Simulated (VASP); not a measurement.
# Gap, carriers and strain in H2Pt

The runs below take H2Pt at its given cell and follow the band edges through several levels. The cell is generated by rule, not measured, and may not be a known phase.

Main program and level: VASP 6.6.1; PBE; plane waves and PAW (Pt, H), in the first sound run; inputs show where later runs differ.

The structure was built from a prototype and need not be the compound's stable phase.

## 1. The system as given

The structure is trigonal, space group P-3m1 (No. 164). Conventional cell: a = 3.041 Å, b = 3.041 Å, c = 5.383 Å, α = 90.00°, β = 90.00°, γ = 120.00°. Nearest to Pt lie 6 H at 2.15 Å. H has 3 Pt at 2.15 Å nearest. Farther neighbours, and contacts between anions beyond the nearest, are not listed.

As a file:

```xyz
3
Lattice="3.0406 0.0000 0.0000 -1.5203 2.6332 0.0000 0.0000 0.0000 5.3826" Properties=species:S:1:pos:R:3 pbc="T T T"
Pt    0.0000    0.0000    0.0000
H     0.0000    1.7555    1.2413
H     1.5203    0.8777    4.1413
```

## 2. Relaxation of the atoms

The cell is kept as given; the atoms are relaxed first, so that no residual force shifts the band edges.

INCAR

```
SYSTEM = H2Pt
PREC = Accurate
ENCUT = 400
EDIFF = 1E-06
NELM = 100
ISMEAR = 0
SIGMA = 0.02
LREAL = .FALSE.
ALGO = Normal
GGA = PE
NBANDS = 12
LASPH = .TRUE.
LORBIT = 11
LWAVE = .FALSE.
LCHARG = .FALSE.
KPAR = 4
IBRION = 2
NSW = 40
ISIF = 2
EDIFFG = -0.005
```

POSCAR

```
H2Pt
1.0
    3.0405589800      0.0000000000      0.0000000000
   -1.5202794900      2.6332013180      0.0000000000
    0.0000000000      0.0000000000      5.3826100000
Pt H
1 2
Direct
    0.0000000000      0.0000000000      0.0000000000
    0.3333333330      0.6666666670      0.2306140000
    0.6666666670      0.3333333330      0.7693860000
```

KPOINTS

```
Automatic mesh
0
Gamma
10 10 6
0 0 0
```

The projector-augmented-wave data sets are Pt and H (PBE family, release 64).

On the command line:

```sh
$ mpirun -np 4 vasp_std
```

Standard output:

```text
[banner, memory and clock lines left out]
running    4 mpi-ranks, on    1 nodes
 distrk:  each k-point on    1 cores,    4 groups
 distr:  one band on    1 cores,    1 groups

 POSCAR found type information on POSCAR PtH
 POSCAR found :  2 types and       3 ions
 LDA part: xc-table for (Slater+PW92), standard interpolation
 POSCAR, INCAR and KPOINTS ok, starting setup
 FFT: planning ... GRIDC
 FFT: planning ... GRID_SOFT
 FFT: planning ... GRID
 WAVECAR not read
 entering main loop
       N       E                     dE             d eps       ncg     rms          rms(c)
DAV:   2    -0.108299E+02   -0.40831E+02   -0.37578E+02  2024   0.140E+02
DAV:   3    -0.117853E+02   -0.95539E+00   -0.95034E+00  2076   0.204E+01
DAV:   4    -0.117921E+02   -0.68358E-02   -0.68351E-02  1952   0.193E+00
DAV:   5    -0.117923E+02   -0.13639E-03   -0.13639E-03  2120   0.290E-01    0.726E+00
DAV:   6    -0.113409E+02    0.45135E+00   -0.32130E+00  1816   0.111E+01    0.402E+00
DAV:   7    -0.113115E+02    0.29371E-01   -0.14137E-01  1776   0.238E+00    0.227E+00
DAV:   8    -0.113037E+02    0.78484E-02   -0.13962E-02  1900   0.887E-01    0.161E-01
DAV:   9    -0.113039E+02   -0.21974E-03   -0.10668E-03  1868   0.227E-01    0.668E-02
DAV:  10    -0.113041E+02   -0.20195E-03   -0.24013E-04  1848   0.990E-02    0.364E-02
DAV:  11    -0.113042E+02   -0.60707E-04   -0.44889E-05  1880   0.491E-02    0.106E-02
DAV:  12    -0.113042E+02   -0.36978E-05   -0.23528E-05  1912   0.282E-02    0.395E-03
DAV:  13    -0.113042E+02    0.40555E-06   -0.50846E-07  1564   0.551E-03
   1 F= -.11304173E+02 E0= -.11303846E+02  d E =-.113042E+02
 curvature:   0.00 expect dE= 0.000E+00 dE for cont linesearch  0.000E+00
 trial: gam= 0.00000 g(F)=  0.323E+00 g(S)=  0.000E+00 ort = 0.000E+00 (trialstep = 0.100E+01)
 search vector abs. value=  0.323E+00
 bond charge predicted
       N       E                     dE             d eps       ncg     rms          rms(c)
DAV:   1    -0.116066E+02   -0.30240E+00   -0.38624E+00  1740   0.128E+01    0.473E-01
DAV:   2    -0.116085E+02   -0.18854E-02   -0.16547E-02  1880   0.850E-01    0.285E-01
DAV:   3    -0.116088E+02   -0.33037E-03   -0.44210E-04  1992   0.150E-01    0.245E-02
DAV:   4    -0.116088E+02   -0.61403E-05   -0.47831E-05  1896   0.461E-02    0.777E-03
DAV:   5    -0.116088E+02   -0.23665E-05   -0.23248E-06  2008   0.118E-02    0.420E-03
DAV:   6    -0.116088E+02   -0.12386E-05   -0.17341E-06  1852   0.904E-03    0.101E-03
DAV:   7    -0.116088E+02   -0.88104E-07   -0.59245E-08  1032   0.174E-03
   2 F= -.11608797E+02 E0= -.11608569E+02  d E =-.304623E+00
[... from here on, the cycles between the ionic steps are left out ...]
   3 F= -.12223347E+02 E0= -.12223194E+02  d E =-.919174E+00
   4 F= -.11953820E+02 E0= -.11953625E+02  d E =-.649647E+00
   5 F= -.12318835E+02 E0= -.12318612E+02  d E =-.101466E+01
   6 F= -.12339653E+02 E0= -.12339623E+02  d E =-.103548E+01
   7 F= -.12339644E+02 E0= -.12339609E+02  d E =-.103547E+01
   8 F= -.12339645E+02 E0= -.12339611E+02  d E =-.117634E-05
   9 F= -.12339648E+02 E0= -.12339614E+02  d E =-.471935E-05
  10 F= -.12339648E+02 E0= -.12339614E+02  d E =-.438425E-07
  11 F= -.12339648E+02 E0= -.12339614E+02  d E =-.116280E-06
  12 F= -.12339649E+02 E0= -.12339614E+02  d E =-.260259E-06
  13 F= -.12339649E+02 E0= -.12339615E+02  d E =-.548244E-06
  14 F= -.12339649E+02 E0= -.12339615E+02  d E =-.112311E-05
  15 F= -.12339651E+02 E0= -.12339617E+02  d E =-.226809E-05
  16 F= -.12339653E+02 E0= -.12339619E+02  d E =-.454028E-05
  17 F= -.12339657E+02 E0= -.12339623E+02  d E =-.901941E-05
  18 F= -.12339666E+02 E0= -.12339632E+02  d E =-.176958E-04
  19 F= -.12339682E+02 E0= -.12339649E+02  d E =-.339385E-04
  20 F= -.12339710E+02 E0= -.12339677E+02  d E =-.619881E-04
  21 F= -.12339749E+02 E0= -.12339716E+02  d E =-.100327E-03
  22 F= -.12339756E+02 E0= -.12339724E+02  d E =-.107293E-03
 curvature:  -0.56 expect dE=-0.214E-05 dE for cont linesearch -0.214E-05
 ZBRENT: bracketing found
 ZBRENT: interpolating
 opt :   4.8527  next Energy=   -12.339765 (dE=-0.117E-03)
 bond charge predicted
       N       E                     dE             d eps       ncg     rms          rms(c)
DAV:   1    -0.123398E+02   -0.86080E-05   -0.11965E-03  1748   0.226E-01    0.124E-02
DAV:   2    -0.123398E+02   -0.66767E-06   -0.80151E-06  1988   0.202E-02
  23 F= -.12339765E+02 E0= -.12339733E+02  d E =-.116553E-03
 curvature:  -2.47 expect dE=-0.214E-07 dE for cont linesearch -0.214E-07
 trial: gam=-0.01337 g(F)=  0.864E-08 g(S)=  0.000E+00 ort = 0.637E-06 (trialstep = 0.971E+00)
 search vector abs. value=  0.102E-09
 reached required accuracy - stopping structural energy minimisation
```

Run time: 66 s. Hardware: 4 MPI ranks of Intel Xeon Platinum 8488C (Sapphire Rapids), shared host; peak memory 0.61 GiB; 4.3 min of CPU time.

The logs omit lines about the potential files and the build; timing stands in the text.

OUTCAR, selected parts (step 2):

```text
ion  position               nearest neighbor table
   1  0.000  0.000  0.000-   2 2.15   3 2.15   2 2.15   3 2.15   3 2.15   2 2.15
   2  0.333  0.667  0.231-   1 2.15   1 2.15   1 2.15
   3  0.667  0.333  0.769-   1 2.15   1 2.15   1 2.15

  LATTYP: Found a hexagonal cell.
 ALAT       =     3.0405589800
 C/A-ratio  =     1.7702698864

 Subroutine GETGRP returns: Found 12 space group operations
 (whereof 12 operations were pure point group operations)

The static configuration has the point symmetry D_3d.

 Found     72 irreducible k-points:

   k-points           NKPTS =     72   k-points in BZ     NKDIM =     72   number of bands    NBANDS=     12

   dimension x,y,z NGX =    20 NGY =   20 NGZ =   36
   dimension x,y,z NGXF=    40 NGYF=   40 NGZF=   72

   ENCUT  =  400.0 eV  29.40 Ry    5.42 a.u.   4.96  4.96  8.78*2*pi/ulx,y,z

   NELECT =      12.0000    total number of electrons

 k-points in reciprocal lattice and weights: Automatic mesh
   0.00000000  0.00000000  0.00000000       0.002
   0.10000000  0.00000000  0.00000000       0.010
   0.20000000  0.00000000  0.00000000       0.010
   0.30000000 -0.00000000  0.00000000       0.010
   0.40000000 -0.00000000  0.00000000       0.010
   0.50000000  0.00000000  0.00000000       0.005
   0.10000000  0.10000000  0.00000000       0.010
   0.20000000  0.10000000  0.00000000       0.020
   0.30000000  0.10000000  0.00000000       0.020
[...]
0.40000000  0.20000000  0.50000000       0.010
   0.30000000  0.30000000  0.50000000       0.010

 average (electrostatic) potential at core
       1 -72.1972       2 -35.8196       3 -35.8196

 E-fermi :   1.8053

 k-point     1 :       0.0000    0.0000    0.0000
  band No.  band energies     occupation
    ...
      3      -1.9587      2.00000
      4      -1.3021      2.00000
      5      -1.2450      2.00000
      6       0.0890      2.00000
      7       0.0890      2.00000
      8       7.1720      0.00000
      9       9.0696      0.00000
     10      14.6873      0.00000
     11      18.0172      0.00000
     12      18.9490      0.00000

 k-point     2 :       0.1000    0.0000    0.0000
  band No.  band energies     occupation
    ...
      3      -1.7725      2.00000
      4      -1.1715      2.00000
      5      -1.1344      2.00000
      6       0.0458      2.00000
      7       0.8101      2.00000
      8       7.3157      0.00000
      9       9.3961      0.00000
     10      13.3815      0.00000
     11      17.7046      0.00000
     12      17.9105      0.00000

 k-point     3 :       0.2000    0.0000    0.0000
  band No.  band energies     occupation
    ...
      2      -3.8534      2.00000
      3      -1.4471      2.00000
      4      -1.2557      2.00000
      5      -0.9082      2.00000
      6      -0.0576      2.00000
      7       2.2654      0.00000
      8       7.7497      0.00000
      9       9.7707      0.00000
     10      11.3017      0.00000
     11      15.4081      0.00000
    ...

  Total       -3.0418240     -3.0418240     -0.1283757     -0.0000000      0.0000000      0.0000000
  in kB     -113.0874092   -113.0874092     -4.7726871     -0.0000000      0.0000000      0.0000000
  external PRESSURE =     -76.9825018 kB  Pullay stress =       0.0000000 kB

  energy-cutoff  :      400.00
  volume of cell :       43.10
      direct lattice vectors                 reciprocal lattice vectors
     3.040558980  0.000000000  0.000000000     0.328886894  0.189882937  0.000000000
    -1.520279490  2.633201318  0.000000000     0.000000000  0.379765874  0.000000000
     0.000000000  0.000000000  5.382610000     0.000000000  0.000000000  0.185783477

 POSITION                                       TOTAL-FORCE (eV/Angst)
 -----------------------------------------------------------------------------------
      0.00000      0.00000      0.00000        -0.000000      0.000000      0.000000
     -0.00000      1.75547      0.72371        -0.000000      0.000000     -0.000299
      1.52028      0.87773      4.65890         0.000000     -0.000000      0.000299
 -----------------------------------------------------------------------------------
    total drift:                               -0.000000     -0.000000      0.000000

  FREE ENERGIE OF THE ION-ELECTRON SYSTEM (eV)
  ---------------------------------------------------
  free  energy   TOTEN  =       -12.3397648342 eV

  energy  without entropy=      -12.3397010129  energy(sigma->0) =      -12.33973292

 reached required accuracy - stopping structural energy minimisation

 total charge
# of ion       s       p       d       tot
------------------------------------------
    1        0.523   0.469   8.217   9.209
    2        0.481   0.024   0.000   0.505
    3        0.481   0.024   0.000   0.505
--------------------------------------------------
tot          1.486   0.517   8.217  10.220

[... 3 further parts left out ...]
```

CONTCAR:

```
H2Pt
   1.00000000000000
     3.0405589800000001    0.0000000000000000    0.0000000000000000
    -1.5202794900000001    2.6332013179999998    0.0000000000000000
     0.0000000000000000    0.0000000000000000    5.3826099999999997
  Pt              H
     1     2
Direct
     0.0000000000000000    0.0000000000000000    0.0000000000000000
     0.3333333329999988    0.6666666670000012    0.1344528459961335
     0.6666666670000012    0.3333333329999988    0.8655471540038666
```

The run keeps the 12 symmetry operations of its start, so it cannot find a distortion of lower symmetry.

Step by step (22 of 23):

```
step  energy less that of the first step (eV)  largest force (eV/Å)
   1                                   0.0000                1.8306
   2                                  -0.3046                1.5987
   3                                  -0.9192                0.7074
   4                                  -0.6496                0.8829
   5                                  -1.0147                0.2760
   6                                  -1.0355                0.0216
   7                                  -1.0355                0.0226
   8                                  -1.0355                0.0224
   9                                  -1.0355                0.0221
  10                                  -1.0355                0.0221
  11                                  -1.0355                0.0221
  13                                  -1.0355                0.0220
  14                                  -1.0355                0.0220
  15                                  -1.0355                0.0218
  16                                  -1.0355                0.0216
  17                                  -1.0355                0.0212
  18                                  -1.0355                0.0203
  19                                  -1.0355                0.0185
  20                                  -1.0355                0.0149
  21                                  -1.0356                0.0077
  22                                  -1.0356                0.0063
  23                                  -1.0356                0.0003
```

The atoms that moved most (Å):

```
atom     dx     dy      dz  length
  H3  0.000  0.000   0.518   0.518
  H2  0.000  0.000  -0.518   0.518
```

The relaxed structure:

```cif
data_structure
_symmetry_space_group_name_H-M 'P 1'
_symmetry_Int_Tables_number 1
_cell_length_a 3.0406
_cell_length_b 3.0406
_cell_length_c 5.3826
_cell_angle_alpha 90.000
_cell_angle_beta 90.000
_cell_angle_gamma 120.000
_cell_volume 43.10
loop_
_atom_site_label
_atom_site_type_symbol
_atom_site_fract_x
_atom_site_fract_y
_atom_site_fract_z
_atom_site_occupancy
Pt1 Pt 0.00000 0.00000 0.00000 1
H2 H 0.33333 0.66667 0.13445 1
H3 H 0.66667 0.33333 0.86555 1
```

Read from the output:

- SCF cycles: 86
- electrons: 12
- bands: 12
- irreducible k-points: 72
- symmetry operations: 12
- free energy (TOTEN): -12.34 eV
- Fermi energy: 1.805 eV
- pressure: -7.698 GPa
- metallic: yes

The relaxation ends 345 meV an atom lower, with a largest force of 3.0e-4 eV/Å.

(Part 1 of 3 ends here.)

[Long decimals in the printed logs are rounded to 6 places.]

[Lines on the potential files, build, host, timing and source positions are cut from VASP's logs without a mark.]

[Logs are printed without paths, hosts, clocks, repeated set-up lines and the standing remarks that a program may print on its own settings, such as how far it seeks lower states.]

[Hosts, paths, dates, database ids (printed as entryN), source tags and the programs' standing remarks are cut or masked in the printed files.]

[In band tables of VASP the shares of atoms and orbitals are scaled to a sum of 1 inside the atoms' spheres.]
